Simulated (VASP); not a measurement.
# SiH₃F: relaxation under a pulling force, by pulling force on each of the two atoms

SiH₃F, molecule in box, 5 atoms in the cell. PBE; PAW potentials F, Si, H (PBE set).

| Pulling force on each of the two atoms (eV/A) | Distance of the two atoms at the start (A) | Distance after relaxation (A) |
|---|---|---|
| 0 | 1.600 | 1.623 |
| 0.3 | 1.600 | 1.633 |
| 0.6 | 1.600 | 1.645 |
| 1 | 1.600 | 1.661 |
| 1.5 | 1.600 | 1.684 |
| 2 | 1.600 | 1.710 |
| 3 | 1.600 | 1.784 |

## Input of the first row

INCAR:
```
SYSTEM = SiH3F
PREC     = Accurate       ! precision mode
ENCUT    = 520            ! plane-wave cutoff, eV
EDIFF    = 1E-6           ! SCF threshold, eV
ISMEAR   = 0              ! smearing method
SIGMA    = 0.01           ! smearing width, eV
LREAL    = .False.        ! projectors in reciprocal space
LASPH    = .True.         ! aspherical terms in the spheres
ALGO     = Normal         ! electronic algorithm
NELM     = 100            ! most SCF steps
ISIF     = 2              ! what is computed and relaxed
LWAVE    = .False.        ! write WAVECAR
LCHARG   = .False.        ! write CHGCAR
IBRION   = 2              ! ionic algorithm
NSW      = 60             ! ionic steps
EDIFFG   = -0.02          ! ionic threshold
ISYM     = 0             
```

KPOINTS:
```
k-points
0
Gamma
  1 1 1
```

POSCAR:
```
SiH3F
1.0
   12.0000000000      0.0000000000      0.0000000000
    0.0000000000     12.0000000000      0.0000000000
    0.0000000000      0.0000000000     12.0000000000
F Si H
1 1 3
Direct
    0.4112875000      0.5163375000      0.5987375000
    0.5211125000      0.5011625000      0.5246791700
    0.4868541700      0.4867208300      0.4069291700
    0.5815541700      0.4012791700      0.5648708300
    0.5908791700      0.6022208300      0.5375208300
```

Commands:
```
cat potpaw_PBE.64/F/POTCAR potpaw_PBE.64/Si/POTCAR potpaw_PBE.64/H/POTCAR > POTCAR
mpirun -np 1 vasp_gam > vasp.out
```

Changes of the last row against the first:
```
+ EFOR = -2.47115 0.34145 1.66637 2.47115 -0.34145 -1.66637 0.00000 0.00000 0.00000 0.00000 0.00000 0.00000 0.00000 0.00000 0.00000
```

VASP 6.6.1 took 245 s on 1 core (Intel Xeon Platinum 8488C (Sapphire Rapids)), a shared host.
